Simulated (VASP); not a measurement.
Consider the following.

```
MnSb
1.0
    2.01160    -3.48419     0.00000
    2.01160     3.48419     0.00000
    0.00000     0.00000     5.50692
Mn Sb
2 2
Direct
  0.00000   0.00000   0.50000
  0.00000   0.00000   0.00000
  0.33333   0.66667   0.25000
  0.66667   0.33333   0.75000
```
Starting moments (μB, in the order of the record's atoms Mn Mn Sb Sb): 2.9 2.9 -0.1 -0.1.

Calculation: optB86b-vdW, VASP's PBE PAW potentials (set 64) (plane waves; VASP 6.6.1). Run with 520 eV cut-off, 10×10×6 Γ-centred mesh, tetrahedra with Blöchl corrections, potentials Mn_pv Sb.

Unless said otherwise, spin-orbit coupling is left out, though it shifts the bands of the heavy elements here.

Estimate the cell moment, energy per atom (σ→0), band gap (on the k-mesh) with the smallest direct gap where there is one.

The band gap (on the k-mesh) is none (metal, semimetal or under 0.01 eV). The cell moment comes out as 5.84 μB and the energy per atom (σ→0) comes out as -4.074 eV/atom.

Give the moment on each site (PAW-sphere projection).

| site | moment (μB) |
|---|---|
| Mn1 | 2.95 |
| Mn2 | 2.95 |
| Sb3 | -0.11 |
| Sb4 | -0.11 |

Total energies compare only between runs with the same potentials, cut-off and functional.

The compound is MnSb in the NiAs type structure. It was relaxed first, which changed the volume by -10 %.
